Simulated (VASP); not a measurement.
# NiAg2C2 in VASP: further runs

One slab, NiAg2C2, is run at these levels: PBE, PBE+D4; tasks: single point.

All numbers are computed with VASP 6.6.1; they aren't measurements. Logs are shortened: lines on timing, memory, paths and dates and some standing lists are left out, and cuts for length are marked.

## (1) Starting point

The cell holds a slab with vacuum, 5 atoms: a = 8.258 Å, b = 2.893 Å, c = 18.951 Å, α = 90.00°, β = 90.00°, γ = 83.99°.

The cell was built by a generator and needn't be a form met in nature.

## (2) Single point, PBE, collinear spin, zero start

File INCAR:

```
PREC = Accurate ; ENCUT = 520
EDIFF = 1E-7 ; ISMEAR = 0
SIGMA = 0.2201 ; LREAL = False
LASPH = True ; NELM = 150
ALGO = Normal ; ISIF = 2
LWAVE = False ; LCHARG = True
ISPIN = 2 ; MAGMOM = 0 0 0 0 0
LORBIT = 11 ; LMAXMIX = 4
LDIPOL = True ; IDIPOL = 3
DIPOL = 0.5 0.5 0.499 ; GGA = PE
LELF = True ; LVHAR = True
LVACPOTAV = True ; NBANDS = 32
```

File KPOINTS:

```
Automatic mesh
0
Gamma
  3 6 1
  0.5 0 0
```

File POSCAR:

```
NiAg2C2
1.0
   -8.2583060000      0.0000000000      0.0000000000
   -0.3029960000      2.8769780000      0.0000000000
    0.0000000000      0.0000000000    -18.9506065600
Ni C Ag
1 2 2
Direct
    0.0507300000      0.4234540000      0.4485344500
    0.1376000000      0.9223800000      0.4826881500
    0.8914940000      0.5074970000      0.5345194900
    0.3668510000      0.2761860000      0.5514655400
    0.6725040000      0.0882500000      0.4778761900
```

Potentials or basis: VASP PAW PBE potentials, release 64 (Ni, C, Ag).

The run is started by

```console
> cat potpaw_PBE.64/Ni/POTCAR potpaw_PBE.64/C/POTCAR potpaw_PBE.64/Ag/POTCAR > POTCAR
> mpirun -np 1 vasp_std > vasp.out
```

OUTCAR:

```text
PREC = Accurate
   ENCUT = 520
   EDIFF = 1E-7
   ISMEAR = 0
   LREAL = False
   LASPH = True
   NELM = 150
   ISIF = 2
   ISPIN = 2
   LORBIT = 11
   GGA = PE

 ion  position               nearest neighbor table
   1  0.051  0.423  0.449-   2 1.68   2 1.80   3 2.09   4 3.25
   2  0.138  0.922  0.483-   1 1.68   1 1.80   4 2.60   4 2.83
   3  0.891  0.507  0.535-   1 2.09   5 2.52   5 2.57
   4  0.367  0.276  0.551-   2 2.60   2 2.83   5 2.89   1 3.25
   5  0.673  0.088  0.478-   3 2.52   3 2.57   4 2.89

  LATTYP: Found a simple monoclinic cell.
 ALAT       =     2.8928893841
 B/A-ratio  =     6.5507539501
 C/A-ratio  =     2.8546912459
 COS(beta)  =    -0.1047381907

  Lattice vectors:

 A1 = (  -0.3029960000,   2.8769780000,   0.0000000000)
 A2 = (   0.0000000000,   0.0000000000,  18.9506065600)
 A3 = (   8.2583060000,   0.0000000000,   0.0000000000)

Analysis of symmetry for initial positions (statically):
=====================================================================
 Subroutine PRICEL returns:
 Original cell was already a primitive cell.

 Routine SETGRP: Setting up the symmetry group for a
 simple monoclinic supercell.

 Subroutine GETGRP returns: Found  1 space group operations
 (whereof  1 operations were pure point group operations)
 out of a pool of  4 trial point group operations.

The static configuration has the point symmetry C_1 .

Analysis of symmetry for dynamics (positions and initial velocities):
=====================================================================
 Subroutine PRICEL returns:
 Original cell was already a primitive cell.

 Routine SETGRP: Setting up the symmetry group for a
 simple monoclinic supercell.

 Subroutine GETGRP returns: Found  1 space group operations
 (whereof  1 operations were pure point group operations)
 out of a pool of  4 trial point group operations.

The dynamic configuration has the point symmetry C_1 .

Analysis of structural, dynamic, and magnetic symmetry:
=====================================================================
 Subroutine PRICEL returns:
 Original cell was already a primitive cell.

 Routine SETGRP: Setting up the symmetry group for a
 simple monoclinic supercell.

 Subroutine GETGRP returns: Found  1 space group operations
 (whereof  1 operations were pure point group operations)
 out of a pool of  4 trial point group operations.

The overall configuration has the point symmetry C_1 .

 Subroutine INISYM returns: Found  1 space group operations
 (whereof  1 operations are pure point group operations),
 and found     1 'primitive' translations

----------------------------------------------------------------------------------------

                                     Primitive cell

  volume of cell :     450.2468

  direct lattice vectors                    reciprocal lattice vectors
    -8.258306000  0.000000000  0.000000000    -0.121090209 -0.012752913  0.000000000
    -0.302996000  2.876978000  0.000000000     0.000000000  0.347586947  0.000000000
     0.000000000  0.000000000-18.950606560     0.000000000  0.000000000 -0.052768760

  length of vectors
     8.258306000  2.892889384 18.950606560     0.121759909  0.347586947  0.052768760

  position of ions in fractional coordinates (direct lattice)
     0.050730000  0.423454000  0.448534450
     0.137600000  0.922380000  0.482688150
     0.891494000  0.507497000  0.534519490
     0.366851000  0.276186000  0.551465540
     0.672504000  0.088250000  0.477876190

  ion indices of the primitive-cell ions
   primitive index   ion index
                 1           1
                 2           2
                 3           3
                 4           4
                 5           5

----------------------------------------------------------------------------------------
[... 34 lines left out ...]
 -0.166667  0.333333  0.000000      2.000000
  0.166667  0.500000  0.000000      2.000000
  0.500000  0.500000  0.000000      1.000000
   k-points           NKPTS =     10   k-points in BZ     NKDIM =     10   number of bands    NBANDS=     32
   number of dos      NEDOS =    301   number of ions     NIONS =      5
   total plane-waves  NPLWV = 221184
   dimension x,y,z NGX =    64 NGY =   24 NGZ =  144
   dimension x,y,z NGXF=   128 NGYF=   48 NGZF=  288
   ions per type =               1   2   2
   NGX,Y,Z   is equivalent  to a cutoff of  12.88, 13.79, 12.63 a.u.
   NGXF,Y,Z  is equivalent  to a cutoff of  25.77, 27.58, 25.27 a.u.
 SYSTEM =  unknown system
   PREC   = accura    normal or accurate (medium, high low for compatibility)
   ISTART =      0    job   : 0-new  1-cont  2-samecut
   ICHARG =      2    charge: 1-file 2-atom 10-const
   ISPIN  =      2    spin polarized calculation?
   LNONCOLLINEAR =      F non collinear calculations
   LSORBIT =      F    spin-orbit coupling
   LASPH  =      T    aspherical Exc in radial PAW
   ENCUT  =  520.0 eV  38.22 Ry    6.18 a.u.  15.35  5.38 35.24*2*pi/ulx,y,z
   NELM   =    150;   NELMIN=  2; NELMDL= -5     # of ELM steps
   EDIFF  = 0.1E-06   stopping-criterion for ELM
   LREAL  =      F    real-space projection
   EDIFFG = 0.1E-05   stopping-criterion for IOM
   NSW    =      0    number of steps for IOM
   IBRION =     -1    ionic relax: 0-MD 1-quasi-New 2-CG
   NFREE  =      0    steps in history (QN), initial steepest desc. (CG)
   ISIF   =      2    stress and relaxation
   ISYM   =      2    0-nonsym 1-usesym 2-fastsym
   POTIM  = 0.5000    time-step for ionic-motion
   TEBEG  =    0.0;   TEEND  =   0.0 temperature during run
   PSTRESS=    0.0 pullay stress
   NELECT =      40.0000    total number of electrons
   NUPDOWN=      -1.0000    fix difference up-down
   EMIN   =  10.00;   EMAX   =-10.00  energy-range for DOS
   EFERMI =   0.00;   METHOD = LEGACY
   ISMEAR =     0;   SIGMA  =   0.22  broadening in eV -4-tet -1-fermi 0-gaus
   EFERMI_NEDOS =   21; number of points for ismear=-14 and -15
   IALGO  =     38    algorithm
   IMIX   =      4    mixing-type and parameters
     AMIX     =   0.40;   BMIX     =  1.00
     AMIX_MAG =   1.60;   BMIX_MAG =  1.00
  volume/ion in A,a.u.               =      90.05       607.68
  Fermi-wavevector in a.u.,A,eV,Ry     =   0.730485  1.380416  7.260182  0.533608
  Thomas-Fermi vector in A             =   1.822466
   LORBIT       =     11    0 simple, 1 ext, 2 COOP (PROOUT), +10 PAW based schemes
   GGA     = PE    functional components
   LHFCALC =     F    Hartree Fock is set to
   AEXX    =    0.0000 exact exchange contribution
   IVDW    =     0    specifies the selected vdW correction
   LEPSILON=     F    determine dielectric tensor
   LRPA    =     F    only Hartree local field effects (RPA)
 spin polarized calculation
 Gauss-broadening in eV      SIGMA  =   0.22
  energy-cutoff  :      520.00
  volume of cell :      450.25
 maximum number of plane-waves:     12182
 NGX is ok and might be reduce to    64
   NGX = 31   NGY = 11   NGZ = 71

 dipolmoment           0.000000      0.000000      0.000008 electrons x Angstroem

 number of electron      39.9999988 magnetization      -0.0000000

 number of electron      39.9999988 magnetization       0.0000000

 dipolmoment           0.000000      0.000000     -0.067083 electrons x Angstroem

 Free energy of the ion-electron system (eV)
  ---------------------------------------------------
  ext. energy  EPLUGINS =         0.00000000
  ---------------------------------------------------
  free energy    TOTEN  =       -18.98256102 eV

  energy without entropy =      -18.91064898  energy(sigma->0) =      -18.94660500

 E-fermi :  -3.1038     XC(G=0):  -2.6830

 val. band max:       -3.1550769029   @ k =   0.5000   0.1667   0.0000
 cond. band min:      -3.0690362425   @ k =   0.5000   0.3333   0.0000
 fundamental gap:      0.0860406604
 Fermi energy:        -3.1038472412

 spin component 1

 k-point     1 :       0.1667   -0.0000    0.0000
  band No.  band energies     occupation
      1     -14.5368      1.00000
      2     -12.5023      1.00000
      3      -8.2333      1.00000
      4      -7.9720      1.00000
      5      -7.6142      1.00000
      6      -7.4257      1.00000
[... 339 lines left out ...]
     31       5.1907      0.00000
     32       5.6613      0.00000
 Fermi energy:        -3.1038472412

 spin component 2

 k-point     1 :       0.1667   -0.0000    0.0000
  band No.  band energies     occupation
      1     -14.5368      1.00000
      2     -12.5023      1.00000
      3      -8.2333      1.00000
      4      -7.9720      1.00000
      5      -7.6142      1.00000
      6      -7.4257      1.00000
[... 339 lines left out ...]
     31       5.1907      0.00000
     32       5.6613      0.00000

------------------------ aborting loop because EDIFF is reached ----------------------------------------

 vacuum level on the upper side and lower side of the slab       (xc-potential included)         0.112        -0.284

  FORCE on cell =-STRESS in cart. coord.  units (eV):
  Direction    XX          YY          ZZ          XY          YZ          ZX
  --------------------------------------------------------------------------------------
  -------------------------------------------------------------------------------------
  Total       -6.0013236     -3.9318857     -4.4362658      1.2682928      1.2958331      0.5950987
  in kB      -21.3553650    -13.9913891    -15.7861967      4.5131470      4.6111475      2.1176245
  external PRESSURE =     -17.0443169 kB  Pullay stress =       0.0000000 kB

 VOLUME and BASIS-vectors are now :
 -----------------------------------------------------------------------------
  energy-cutoff  :      520.00
  volume of cell :      450.25
      direct lattice vectors                 reciprocal lattice vectors
    -8.258306000  0.000000000  0.000000000    -0.121090209 -0.012752913  0.000000000
    -0.302996000  2.876978000  0.000000000     0.000000000  0.347586947  0.000000000
     0.000000000  0.000000000-18.950606560     0.000000000  0.000000000 -0.052768760

 POSITION                                       TOTAL-FORCE (eV/Angst)
 -----------------------------------------------------------------------------------
     -0.54725      1.21827     -8.50000         1.826830      1.859295     -1.624485
     -1.41582      2.65367     -9.14723        -1.345822     -1.651788     -0.508679
     -7.51600      1.46006    -10.12947        -0.120648     -0.069935      2.198153
     -3.11325      0.79458    -10.45061         0.482536     -0.025482      0.856734
     -5.58048      0.25389     -9.05604        -0.842896     -0.112090     -0.921723
 -----------------------------------------------------------------------------------
    total drift:                               -0.000013     -0.000299     -0.002087

  FREE ENERGIE OF THE ION-ELECTRON SYSTEM (eV)
  ---------------------------------------------------
  free  energy   TOTEN  =       -18.9825610179 eV

  energy  without entropy=      -18.9106489795  energy(sigma->0) =      -18.94660500

 vacuum level on the upper side and lower side of the slab         1.954         1.443

 total charge

# of ion       s       p       d       tot
------------------------------------------
    1        0.591   0.576   8.417   9.584
    2        0.951   1.299   0.000   2.250
    3        1.020   0.993   0.000   2.013
    4        0.348   0.123   9.227   9.699
    5        0.387   0.146   9.178   9.711
--------------------------------------------------
tot          3.297   3.137  26.822  33.257

 magnetization (x)

# of ion       s       p       d       tot
------------------------------------------
    1       -0.000  -0.000  -0.000  -0.000
    2        0.000  -0.000   0.000  -0.000
    3        0.000  -0.000   0.000   0.000
    4        0.000   0.000  -0.000   0.000
    5       -0.000  -0.000  -0.000  -0.000
--------------------------------------------------
tot          0.000  -0.000  -0.000  -0.000
```

Wall time 6.1 min (1 thread of Intel Xeon 6975P-C (Granite Rapids), shared host); peak memory 0.8 GiB.

What came out:

```
Free energy                                           : -18.9826 eV
Largest force                                         : 3.071 eV/Å
Band gap on the k mesh                                : none (metal or under the smearing width)
Net moment                                            : 0.00 μB per cell
Valence electrons inside the program's atomic spheres : Ni 9.58; C 2.25, 2.01; Ag 9.70, 9.71
Work function of the upper face                       : 5.06 eV
Work function of the lower face                       : 4.55 eV
```

Forces in eV/Å, atoms in the order of the input:
```
Ni   1.827  1.859 -1.624
C   -1.346 -1.652 -0.509
C   -0.121 -0.070  2.198
Ag   0.483 -0.025  0.857
Ag  -0.843 -0.112 -0.922
```

Caveat: the k mesh is coarse (spacing up to 0.36 Å⁻¹), so the values aren't converged.

[end of part 1 of 2]
